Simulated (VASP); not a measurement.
## 3 units of LiF (001) on Pd(100) in VASP

The cell holds 10 atoms: 4 Pd, 3 Li and 3 F. Its edges and angles: a = 2.850 Å, b = 2.850 Å, c = 29.760 Å, α = 90.0°, β = 90.0°, γ = 90.0°. Vacuum lies along c.

| Property | Result |
| --- | --- |
| method | PBE with D3(BJ); plane waves and PAW (Pd, Li, F) (and 1 further level or step) |
| program | VASP 6.6.1 |
| settings of one run | PAW datasets (Pd, Li, F), PAW release PBE 64, 12×12×1 k-mesh, ENCUT 400 eV, ISMEAR -1, SIGMA 0.1 eV |
| notes | Values taken over the cell’s volume include its vacuum. The cell in the plane was kept as given and was not relaxed here. |
| work function of the clean slab | 3.96 eV |
| polarisability per area of the slab or monolayer | 0.930 Å |

The work function is 3.96 eV at the upper face and 5.02 eV at the lower. The atom that ends on top (F) moved outwards by 0.18 Å, counted from the mean of all atoms.

Wall times in the study that this comes from, which may hold more runs than are used here (VASP, PBE+D3(BJ), Li3Pd4F3, 10 atoms, k-mesh 12×12×1), all on 4 MPI ranks of AMD EPYC 9R45 (Zen 5), shared host:

| run | cutoff | runs | wall time |
| --- | --- | --- | --- |
| relaxation of atoms | 400 eV | 1 | 7.9 min |
| SCF and DOS | 400 eV | 1 | 34 s |
| SCF | 400 eV | 2 | 23 s each |
| SCF (altered settings) | 200 eV | 1 | 12 s |

[Hosts, paths, dates, database ids (printed as entryN), source tags and the programs' standing remarks are cut or masked in the printed files.]

[Runs that stopped without an error message from VASP are left out.]

[In band tables of VASP the shares of atoms and orbitals are scaled to a sum of 1 inside the atoms' spheres.]
